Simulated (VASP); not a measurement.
Method: PBEsol GGA, VASP's PBE PAW potentials (set 64) (plane waves; VASP).

A VASP calculation is set up with these files.

### POSCAR
```
Rh
1
   -1.5117981523     1.5117981523     1.5117981523
    1.5117981523    -1.5117981523     1.5117981523
    1.5117981523     1.5117981523    -1.5117981523
Rh
1
Direct
  0.0000000000   0.0000000000   0.0000000000
```

KPOINTS:
```
Automatic
0
Gamma
19 19 19
```

INCAR:
```
SYSTEM = Rh
PREC = Accurate
ENCUT = 400
EDIFF = 1E-7
NELM = 100
ALGO = Normal
LREAL = .FALSE.
LASPH = .TRUE.
ISMEAR = -5
GGA = PS
LMAXMIX = 4
LWAVE = .FALSE.
LCHARG = .TRUE.
LORBIT = 11
NEDOS = 601
ISIF = 2
```

POTCAR, in this order: Rh_pv (PBE.64 set). Program: vasp_std.

The resulting files:

**OSZICAR**
```
       N       E                     dE             d eps       ncg     rms          rms(c)
DAV:   1     0.931102069677E+02    0.93110E+02   -0.81933E+03  4939   0.120E+03
DAV:   2    -0.707742405526E+01   -0.10019E+03   -0.96245E+02  5047   0.342E+02
DAV:   3    -0.826558821274E+01   -0.11882E+01   -0.11791E+01  5455   0.427E+01
DAV:   4    -0.827255835523E+01   -0.69701E-02   -0.69688E-02  5222   0.337E+00
DAV:   5    -0.827266534213E+01   -0.10699E-03   -0.10714E-03  5442   0.389E-01    0.113E+01
DAV:   6    -0.777206672783E+01    0.50060E+00   -0.12256E+00  4975   0.158E+01    0.408E+00
DAV:   7    -0.775195403789E+01    0.20113E-01   -0.23006E-02  5380   0.185E+00    0.192E+00
DAV:   8    -0.774751993455E+01    0.44341E-02   -0.36031E-03  4966   0.985E-01    0.161E-01
DAV:   9    -0.774744844419E+01    0.71490E-04   -0.83195E-05  5422   0.146E-01    0.401E-02
DAV:  10    -0.774745430725E+01   -0.58631E-05   -0.24449E-06  5098   0.239E-02    0.260E-03
DAV:  11    -0.774745453624E+01   -0.22899E-06   -0.17754E-07  3937   0.594E-03    0.512E-04
DAV:  12    -0.774745434271E+01    0.19353E-06   -0.14475E-08  2597   0.198E-03    0.587E-05
DAV:  13    -0.774745434960E+01   -0.68890E-08   -0.19293E-09  2495   0.587E-04
   1 F= -.77474543E+01 E0= -.77474543E+01  d E =0.000000E+00
```

### OUTCAR
```
------------------------ aborting loop because EDIFF is reached ----------------------------------------
  FORCE on cell =-STRESS in cart. coord.  units (eV):
  Direction    XX          YY          ZZ          XY          YZ          ZX
  --------------------------------------------------------------------------------------
  Total       -0.0019259     -0.0019259     -0.0019259      0.0000000      0.0000000     -0.0000000
  in kB       -0.2232571     -0.2232571     -0.2232571      0.0000000      0.0000000     -0.0000000
  external PRESSURE =      -0.2232571 kB  Pullay stress =       0.0000000 kB
  volume of cell :       13.82
      direct lattice vectors                 reciprocal lattice vectors
    -1.511798152  1.511798152  1.511798152     0.000000000  0.330731982  0.330731982
     1.511798152 -1.511798152  1.511798152     0.330731982  0.000000000  0.330731982
     1.511798152  1.511798152 -1.511798152     0.330731982  0.330731982  0.000000000
 POSITION                                       TOTAL-FORCE (eV/Angst)
 -----------------------------------------------------------------------------------
      0.00000      0.00000      0.00000        -0.000000      0.000000     -0.000000
 -----------------------------------------------------------------------------------
    total drift:                               -0.000000      0.000000      0.000000
  FREE ENERGIE OF THE ION-ELECTRON SYSTEM (eV)
  ---------------------------------------------------
  free  energy   TOTEN  =        -7.7474543496 eV

  energy  without entropy=       -7.7474543496  energy(sigma->0) =       -7.74745435

 total charge

# of ion       s       p       d       tot
------------------------------------------
    1        0.396   6.283   7.112  13.791
```
(Selected blocks of OUTCAR.)

### OUTCAR
```
 val. band max:       11.4653717579   @ k =  -0.2632   0.3684   0.0526

 cond. band min:      11.4015381168   @ k =   0.4211   0.0526   0.0526


 Fermi energy:        11.4753018693

 k-point     1 :       0.0000    0.0000    0.0000
  band No.  band energies     occupation
      1     -34.5014      2.00000
      2     -34.5014      2.00000
      3     -34.5014      2.00000
      4       3.6477      2.00000
      5       8.5200      2.00000
      6       8.5200      2.00000
      7       8.5200      2.00000
      8      11.0356      2.00000
      9      11.0356      2.00000
     10      29.9203      0.00000
     11      29.9203      0.00000

 k-point     2 :       0.0526    0.0000    0.0000
  band No.  band energies     occupation
      1     -34.5217      2.00000
      2     -34.5080      2.00000
      3     -34.5014      2.00000
      4       3.7659      2.00000
      5       8.4713      2.00000
      6       8.5194      2.00000
      7       8.6152      2.00000
      8      10.9730      2.00000
      9      11.0388      2.00000
     10      29.9716      0.00000
     11      29.9856      0.00000

 k-point     3 :       0.1053    0.0000    0.0000
  band No.  band energies     occupation
      1     -34.5816      2.00000
      2     -34.5277      2.00000
      3     -34.5009      2.00000
      4       4.1076      2.00000
      5       8.3331      2.00000
      6       8.5117      2.00000
      7       8.8956      2.00000
      8      10.8207      2.00000
      9      11.0501      2.00000
     10      30.0579      0.00000
     11      30.0698      0.00000

 k-point     4 :       0.1579    0.0000    0.0000
  band No.  band energies     occupation
      1     -34.6742      2.00000
      2     -34.5581      2.00000
      3     -34.5010      2.00000
      4       4.6256      2.00000
      5       8.1264      2.00000
      6       8.4970      2.00000
      7       9.3479      2.00000
      8      10.6662      2.00000
      9      11.0729      2.00000
...
```

For a metal the tetrahedron method with Blöchl corrections gives inexact stress and forces.

The structure was generated: Rh was put into the bcc type (Im-3m), which need not be its known phase. It was relaxed first.
